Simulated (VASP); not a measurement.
Method: r2SCAN meta-GGA, VASP's PBE PAW potentials (set 64) (plane waves; VASP).

Input for VASP

File KPOINTS:
```
Automatic mesh
0
Gamma
4 4 4
0 0 0
```

**POSCAR**
```
VCu3S4
1.0
  5.3054687080   0.0000000000   0.0000000000
  0.0000000000   5.3054687080   0.0000000000
  0.0000000000   0.0000000000   5.3054687080
V Cu S
1 3 4
direct
  0.0000000000   1.0000000000   0.0000000000
  0.5000000000   1.0000000000   0.0000000000
  0.0000000000   1.0000000000   0.5000000000
  0.0000000000   0.5000000000   0.0000000000
  0.2395618142   0.2395618142   0.2395618142
  0.2395618142   0.7604381858   0.7604381858
  0.7604381858   0.2395618142   0.7604381858
  0.7604381858   0.7604381858   0.2395618142
```

**INCAR**
```
! general
SYSTEM   =  VCu3S4
PREC     =  Accurate
ENCUT    =  400
LREAL    =  .FALSE.
LASPH    =  .TRUE.

! electronic loop
EDIFF    =  1E-6
NELM     =  100
ALGO     =  Normal
LMAXMIX  =  4
LMIXTAU  =  .TRUE.

! smearing
ISMEAR   =  0
SIGMA    =  0.05

! functional
METAGGA  =  R2SCAN

! spin
ISPIN    =  2
MAGMOM   =  ...

! ions
IBRION   =  2
NSW      =  60
ISIF     =  3
EDIFFG   =  -0.02

! output
LWAVE    =  .FALSE.
LCHARG   =  .FALSE.
LORBIT   =  10
```

POTCAR, in this order: V_sv Cu S (PBE.64 set). Program: vasp_std.

Q: What will the output report for the number of irreducible k-points (NKPTS), largest plane-wave count, number of space-group operations, FFT grid (NGX, NGY, NGZ)?

A: 
- number of irreducible k-points (NKPTS) = 10
- largest plane-wave count = 2800
- number of space-group operations = 24
- FFT grid (NGX, NGY, NGZ) = 36 × 36 × 36

The compound is VCu3S4 in the sg215 structure. This run relaxes it. It started spin-polarised and ended non-magnetic. Symmetry was kept, so distortions that lower it aren't found. The start is the result of an earlier pass.
